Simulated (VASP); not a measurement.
OSZICAR of a VASP run on AlGa$_{7}$N$_{8}$ (ordered alloy cell):

**OSZICAR**
```
       N       E                     dE             d eps       ncg     rms          rms(c)
DAV:   1     0.187011495970E+04    0.18701E+04   -0.54867E+04  2320   0.291E+03
DAV:   2     0.372884063019E+03   -0.14972E+04   -0.14222E+04  2088   0.861E+02
DAV:   3    -0.655393157069E+02   -0.43842E+03   -0.41981E+03  2568   0.277E+02
DAV:   4    -0.112490376815E+03   -0.46951E+02   -0.46333E+02  2336   0.956E+01
DAV:   5    -0.116233879322E+03   -0.37435E+01   -0.37245E+01  3112   0.277E+01    0.219E+01
DAV:   6    -0.993336933601E+02    0.16900E+02   -0.63670E+01  3880   0.602E+01    0.624E+00
DAV:   7    -0.100090983310E+03   -0.75729E+00   -0.98442E+00  2384   0.132E+01    0.545E+00
DAV:   8    -0.100071241266E+03    0.19742E-01   -0.13026E+00  3168   0.124E+01    0.155E+00
DAV:   9    -0.100002975662E+03    0.68266E-01   -0.37412E-01  3272   0.740E+00    0.623E-01
DAV:  10    -0.100006213548E+03   -0.32379E-02   -0.52888E-02  2576   0.142E+00    0.286E-01
DAV:  11    -0.100006877522E+03   -0.66397E-03   -0.64919E-03  2984   0.129E+00    0.833E-02
DAV:  12    -0.100007138800E+03   -0.26128E-03   -0.18033E-03  2736   0.659E-01    0.307E-02
DAV:  13    -0.100007232008E+03   -0.93208E-04   -0.97021E-04  3040   0.215E-01    0.329E-02
DAV:  14    -0.100007235288E+03   -0.32800E-05   -0.72829E-05  2776   0.188E-01    0.219E-02
DAV:  15    -0.100007237395E+03   -0.21069E-05   -0.26887E-05  3280   0.985E-02    0.807E-03
DAV:  16    -0.100007238910E+03   -0.15152E-05   -0.13956E-05  2784   0.263E-02    0.405E-03
DAV:  17    -0.100007239225E+03   -0.31464E-06   -0.33098E-06  1976   0.329E-02
   1 F= -.10000724E+03 E0= -.10000724E+03  d E =-.360199E-11
```

Task: Which electronic solver shows in the log?

Result: It is blocked Davidson (ALGO = Normal, or the opening steps of other solvers). The INCAR had ALGO = Normal.

Task: Can the final energy be trusted as converged?

Result: The run converged. It stopped with EDIFF = 1E-6, NELM = 100 (PBE GGA, plane waves, VASP's PBE PAW potentials (set 64)).
